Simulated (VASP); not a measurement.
Input:

```
Au
1.0
    0.00000     2.07727     2.07727
    2.07727     0.00000     2.07727
    2.07727     2.07727     0.00000
Au
1
Direct
  0.00000   0.00000   0.00000
```

All values below come from PBE GGA, VASP's PBE PAW potentials (set 64) (plane waves; VASP). Numerical set-up: 480 eV cut-off, 14×14×14 Γ-centred mesh, first-order Methfessel-Paxton smearing of 0.10 eV, potentials Au.

Stress in GPa, positive for a compressed cell; the cube axes lie along x, y and z, and the ions stay on their sites.

| strain | σxx | σyy | σzz |
|---|---|---|---|
| none | 0.01 | 0.01 | 0.01 |
| εxx = +1.5 % | -2.27 | -1.79 | -1.79 |
| εxx = -0.5 %, εyy = -0.5 % | 1.52 | 1.52 | 1.32 |
| εxx = -2.0 %, εyy = -2.0 %, εzz = -2.0 % | 10.33 | 10.33 | 10.33 |
| εyy = +0.5 % | -0.61 | -0.81 | -0.61 |
| εxx = +0.5 %, εzz = +0.5 % | -1.40 | -1.20 | -1.40 |
| εxx = +1.0 %, εyy = +1.0 %, εzz = +1.0 % | -3.76 | -3.76 | -3.76 |

**Question.** Fit C11 and C12 to these rows, and predict the stress for εxx = +2.0 %, εyy = +2.0 %.

**Answer.** Least squares on Δσ_i = −C11 ε_i − C12 (ε_j + ε_k) over all components shown gives C11 = 183 GPa and C12 = 149 GPa, and so σxx, σyy, σzz = -6.62, -6.62, -5.94 GPa. The run gave -4.88, -4.88, -4.54 GPa; the difference is mostly non-linear. The row compressed by 2.0 % along all three axes dominates the fit, and gold stiffens under compression, so the fitted constants lie above those at small strain and overstate the stress in tension.

Left out are shears, moved atoms, failed runs and, from the fit, strains over 2.5 %.

The compound is Au in the fcc structure.
